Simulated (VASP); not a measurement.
Data:

```
CELL_PARAMETERS angstrom
      0.00000     2.93675     2.93675
      2.93675     0.00000     2.93675
      2.93675     2.93675     0.00000
ATOMIC_POSITIONS crystal
  Cd 0.00000 0.00000 0.00000
  S  0.25000 0.25000 0.25000
```

These are r2SCAN meta-GGA, VASP's PBE PAW potentials (set 64) (plane waves; VASP) values and carry that method's errors. Settings: 480 eV cut-off, 10×10×10 Γ-centred mesh, Gaussian smearing of 0.050 eV, potentials Cd S.

Stress in GPa, positive for a compressed cell; the cube axes lie along x, y and z, and the ions stay on their sites.

| strain | σxx | σyy | σzz |
|---|---|---|---|
| none | 0.41 | 0.41 | 0.41 |
| εzz = +0.5 % | 0.13 | 0.13 | 0.04 |
| εzz = -0.5 % | 0.70 | 0.70 | 0.78 |
| εzz = +1.0 % | -0.14 | -0.14 | -0.33 |
| εzz = -1.0 % | 0.99 | 0.99 | 1.16 |
| εzz = +1.5 % | -0.40 | -0.40 | -0.69 |
| εzz = -1.5 % | 1.30 | 1.30 | 1.54 |
| εzz = +2.0 % | -0.65 | -0.65 | -1.05 |
| εzz = -2.0 % | 1.61 | 1.61 | 1.93 |

Q: Fit C11 and C12 to these rows, and predict the stress for εzz = +3.0 %.

A: Least squares on Δσ_i = −C11 ε_i − C12 (ε_j + ε_k) over all components shown gives C11 = 74 GPa and C12 = 57 GPa, and so σxx, σyy, σzz = -1.29, -1.29, -1.82 GPa. The run gave -1.13, -1.13, -1.76 GPa; the difference holds the non-linear terms and numerical noise.

Left out are shears, moved atoms, failed runs and, from the fit, strains over 2.5 %.

The compound is CdS in the zinc blende structure, a metastable form; wurtzite is the usual one.
